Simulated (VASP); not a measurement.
# AcN (Pm-3m) in VASP: a series of runs

The runs below take AcN through single point, with PBEsol.

Everything below comes from runs of VASP 6.6.1. Logs are shortened: lines on timing, memory, paths and dates and some standing lists are left out, and cuts for length are marked.

## (1) The cell of the first run

Symmetry: Pm-3m, No. 221, cubic system. Conventional cell: a = 3.348 Å, b = 3.348 Å, c = 3.348 Å, α = 90.00°, β = 90.00°, γ = 90.00°. Within 3.8 Å of Ac (site symmetry m-3m) lie 8 N at 2.90 Å and 6 Ac at 3.35 Å. Within 3.8 Å of N (site symmetry m-3m) lie 8 Ac at 2.90 Å and 6 N at 3.35 Å.

## (2) Single point, PBEsol (18.76 Å³/atom)

Input file INCAR:

```
SYSTEM = AcN
PREC = Accurate ; ENCUT = 600
EDIFF = 1E-6 ; ISMEAR = 0
SIGMA = 0.05 ; LREAL = .False.
LASPH = .True. ; NELM = 200
ALGO = Normal ; ISIF = 2
LWAVE = .False. ; LCHARG = .False.
GGA = PS ; NBANDS = 15
GGA_COMPAT = .False. ; LMAXMIX = 6
```

Input file KPOINTS:

```
Automatic mesh
0
Gamma
  6 6 6
  0 0 0
```

Input file POSCAR:

```
AcN
1.0
    3.3477141927      0.0000000000      0.0000000000
    0.0000000000      3.3477141927      0.0000000000
    0.0000000000      0.0000000000      3.3477141927
Ac N
1 1
Direct
    0.0000000000      0.0000000000      0.0000000000
    0.5000000000      0.5000000000      0.5000000000
```

Potentials or basis: VASP PAW PBE potentials, release 64 (Ac, N).

On the command line:

```sh
> cat potpaw_PBE.64/Ac/POTCAR potpaw_PBE.64/N/POTCAR > POTCAR
> mpirun -np 1 vasp_std > vasp.out
```

OUTCAR:

```text
SYSTEM = AcN
   PREC = Accurate
   ENCUT = 600
   EDIFF = 1E-6
   ISMEAR = 0
   LREAL = .False.
   LASPH = .True.
   NELM = 200
   ISIF = 2
   GGA = PS

 ion  position               nearest neighbor table
   1  0.000  0.000  0.000-
   2  0.500  0.500  0.500-

  LATTYP: Found a simple cubic cell.
 ALAT       =     3.3477141927

  Lattice vectors:

 A1 = (   3.3477141927,   0.0000000000,   0.0000000000)
 A2 = (   0.0000000000,   3.3477141927,   0.0000000000)
 A3 = (   0.0000000000,   0.0000000000,   3.3477141927)

Analysis of symmetry for initial positions (statically):
=====================================================================
 Subroutine PRICEL returns:
 Original cell was already a primitive cell.

 Routine SETGRP: Setting up the symmetry group for a
 simple cubic supercell.

 Subroutine GETGRP returns: Found 48 space group operations
 (whereof 48 operations were pure point group operations)
 out of a pool of 48 trial point group operations.

The static configuration has the point symmetry O_h .

Analysis of symmetry for dynamics (positions and initial velocities):
=====================================================================
 Subroutine PRICEL returns:
 Original cell was already a primitive cell.

 Routine SETGRP: Setting up the symmetry group for a
 simple cubic supercell.

 Subroutine GETGRP returns: Found 48 space group operations
 (whereof 48 operations were pure point group operations)
 out of a pool of 48 trial point group operations.

The dynamic configuration has the point symmetry O_h .

 Subroutine INISYM returns: Found 48 space group operations
 (whereof 48 operations are pure point group operations),
 and found     1 'primitive' translations

----------------------------------------------------------------------------------------

                                     Primitive cell

  volume of cell :      37.5185

  direct lattice vectors                    reciprocal lattice vectors
     3.347714193  0.000000000  0.000000000     0.298711283  0.000000000  0.000000000
     0.000000000  3.347714193  0.000000000     0.000000000  0.298711283  0.000000000
     0.000000000  0.000000000  3.347714193     0.000000000  0.000000000  0.298711283

  length of vectors
     3.347714193  3.347714193  3.347714193     0.298711283  0.298711283  0.298711283

  position of ions in fractional coordinates (direct lattice)
     0.000000000  0.000000000  0.000000000
     0.500000000  0.500000000  0.500000000

[... 80 lines left out ...]
   TEBEG  =    0.0;   TEEND  =   0.0 temperature during run
   PSTRESS=    0.0 pullay stress
   NELECT =      16.0000    total number of electrons
   NUPDOWN=      -1.0000    fix difference up-down
   EMIN   =  10.00;   EMAX   =-10.00  energy-range for DOS
   EFERMI =   0.00;   METHOD = LEGACY
   ISMEAR =     0;   SIGMA  =   0.05  broadening in eV -4-tet -1-fermi 0-gaus
   EFERMI_NEDOS =   21; number of points for ismear=-14 and -15
   IALGO  =     38    algorithm
   IMIX   =      4    mixing-type and parameters
     AMIX     =   0.40;   BMIX     =  1.00
     AMIX_MAG =   1.60;   BMIX_MAG =  1.00
  volume/ion in A,a.u.               =      18.76       126.59
  Fermi-wavevector in a.u.,A,eV,Ry     =   1.232253  2.328620 20.659722  1.518447
  Thomas-Fermi vector in A             =   2.367030
   LORBIT       =      0    0 simple, 1 ext, 2 COOP (PROOUT), +10 PAW based schemes
   GGA     = PS    functional components
   LHFCALC =     F    Hartree Fock is set to
   AEXX    =    0.0000 exact exchange contribution
   IVDW    =     0    specifies the selected vdW correction
   LEPSILON=     F    determine dielectric tensor
   LRPA    =     F    only Hartree local field effects (RPA)
 non-spin polarized calculation
 Gauss-broadening in eV      SIGMA  =   0.05
  energy-cutoff  :      600.00
  volume of cell :       37.52
 maximum number of plane-waves:      1273
 NGX is ok and might be reduce to    28
   NGX = 13   NGY = 13   NGZ = 13

 number of electron      15.9999998 magnetization

 Free energy of the ion-electron system (eV)
  ---------------------------------------------------
  ext. energy  EPLUGINS =         0.00000000
  ---------------------------------------------------
  free energy    TOTEN  =       -14.28811485 eV

  energy without entropy =      -14.28640170  energy(sigma->0) =      -14.28725827

 E-fermi :   7.6761     XC(G=0): -11.4984

 val. band max:        7.6663614459   @ k =   0.1667   0.0000   0.0000
 cond. band min:       7.9159726237   @ k =   0.0000   0.0000   0.0000
 fundamental gap:      0.2496111778
 Fermi energy:         7.6760695602

 k-point     1 :       0.0000    0.0000    0.0000
  band No.  band energies     occupation
      1     -26.9808      2.00000
      2      -5.5495      2.00000
      3      -5.5495      2.00000
      4      -5.5495      2.00000
      5      -4.5059      2.00000
      6       7.4099      2.00000
      7       7.4099      2.00000
      8       7.9160      0.00000
      9       7.9160      0.00000
     10       7.9160      0.00000
     11      10.9899      0.00000
     12      13.4284      0.00000
     13      13.4284      0.00000
     14      13.4284      0.00000
[... 329 lines left out ...]
      2      -7.3717      2.00000
      3      -7.3717      2.00000
      4      -7.3717      2.00000
      5      -3.5195      2.00000
      6       3.9478      2.00000
      7       3.9478      2.00000
      8       3.9478      2.00000
      9      13.8629      0.00000
     10      13.8629      0.00000
     11      13.8629      0.00000
     12      14.5598      0.00000
     13      15.1637      0.00000
     14      15.1637      0.00000
     15      15.1637      0.00000

------------------------ aborting loop because EDIFF is reached ----------------------------------------

  FORCE on cell =-STRESS in cart. coord.  units (eV):
  Direction    XX          YY          ZZ          XY          YZ          ZX
  --------------------------------------------------------------------------------------
  -------------------------------------------------------------------------------------
  Total       -2.0940109     -2.0940109     -2.0940109      0.0000000      0.0000000      0.0000000
  in kB      -89.4220052    -89.4220052    -89.4220052      0.0000000      0.0000000      0.0000000
  external PRESSURE =     -89.4220052 kB  Pullay stress =       0.0000000 kB

 VOLUME and BASIS-vectors are now :
 -----------------------------------------------------------------------------
  energy-cutoff  :      600.00
  volume of cell :       37.52
      direct lattice vectors                 reciprocal lattice vectors
     3.347714193  0.000000000  0.000000000     0.298711283  0.000000000  0.000000000
     0.000000000  3.347714193  0.000000000     0.000000000  0.298711283  0.000000000
     0.000000000  0.000000000  3.347714193     0.000000000  0.000000000  0.298711283

 POSITION                                       TOTAL-FORCE (eV/Angst)
 -----------------------------------------------------------------------------------
      0.00000      0.00000      0.00000         0.000000      0.000000      0.000000
      1.67386      1.67386      1.67386         0.000000      0.000000      0.000000
 -----------------------------------------------------------------------------------
    total drift:                                0.000000      0.000000      0.000000

  FREE ENERGIE OF THE ION-ELECTRON SYSTEM (eV)
  ---------------------------------------------------
  free  energy   TOTEN  =       -14.2881148514 eV

  energy  without entropy=      -14.2864016960  energy(sigma->0) =      -14.28725827
```

It took 11 s on 1 thread of AMD EPYC 9R45 (Zen 5), shared host; peak memory 0.14 GiB.

Results:

* Free energy: -14.2881 eV
* Pressure: -8.9 GPa
* Band gap on the k mesh: zero (bands 8 and 9 overlap by 0.25 eV)

Levels at points of the mesh, in eV from the Fermi level:
```
           k point  band 6  band 7  band 8  band 9  band 10  band 11
(0.00, 0.00, 0.00)   -0.27   -0.27    0.24    0.24     0.24     3.31
(0.50, 0.00, 0.00)   -3.53   -0.83   -0.83    0.85     3.71     5.17
(0.50, 0.50, 0.00)   -0.80   -0.80   -0.16    1.30     2.64     5.14
(0.50, 0.50, 0.50)   -3.73   -3.73   -3.73    6.19     6.19     6.19
```

Caveat: the cell stands under tension; the PAW data sets were made with another functional, which shifts forces and pressure a little; spin-orbit coupling is left out, which moves the levels of the heavy elements.

## (3) Single point, PBEsol

This run uses another cell than the first one, of 20.79 Å³/atom.

Input file INCAR:

```
SYSTEM = AcN
PREC = Accurate
ENCUT = 600
EDIFF = 1E-6
ISMEAR = 0
SIGMA = 0.05
LREAL = .False.
LASPH = .True.
NELM = 200
ALGO = Normal
ISIF = 2
LWAVE = .False.
LCHARG = .False.
GGA = PS
NBANDS = 15
GGA_COMPAT = .False.
LMAXMIX = 6
```

Input file KPOINTS:

```
regular mesh
0
Gamma
  6 6 6
  0 0 0
```

Input file POSCAR:

```
AcN
1.0
    3.4641708532      0.0000000000      0.0000000000
    0.0000000000      3.4641708532      0.0000000000
    0.0000000000      0.0000000000      3.4641708532
Ac N
1 1
Direct
    0.0000000000      0.0000000000      0.0000000000
    0.5000000000      0.5000000000      0.5000000000
```

Potentials or basis: VASP PAW PBE potentials, release 64 (Ac, N).

On the command line:

```sh
> cat potpaw_PBE.64/Ac/POTCAR potpaw_PBE.64/N/POTCAR > POTCAR
> mpirun -np 1 vasp_std > vasp.out
```

It took 10 s on 1 thread of AMD EPYC 9R45 (Zen 5), shared host; peak memory 0.15 GiB.

It converged, with:

| Quantity | Value |
| --- | --- |
| Free energy | -13.9761 eV |
| Pressure | -15.3 GPa |
| Band gap on the k mesh | zero (bands 8 and 9 overlap by 0.19 eV) |

Levels at points of the mesh, in eV from the Fermi level:
```csv
k point,band 4,band 5,band 6,band 7,band 8,band 9,band 10,band 11,band 12,band 13
"(0.00, 0.00, 0.00)",-13.69,-11.94,-0.20,-0.20,0.18,0.18,0.18,2.24,5.48,5.48
"(0.50, 0.00, 0.00)",-13.42,-10.44,-3.37,-0.69,-0.69,0.77,3.73,4.90,5.30,5.70
"(0.50, 0.50, 0.00)",-13.20,-11.52,-0.82,-0.82,-0.05,1.02,2.26,4.71,4.71,5.21
"(0.50, 0.50, 0.50)",-15.14,-11.06,-3.30,-3.30,-3.30,5.73,5.73,5.73,6.36,6.70
```

Caveat: the cell stands under tension; the PAW data sets were made with another functional, which shifts forces and pressure a little; spin-orbit coupling is left out, which moves the levels of the heavy elements.

The gap in the log of VASP goes by the Fermi energy; the results here count the filled bands.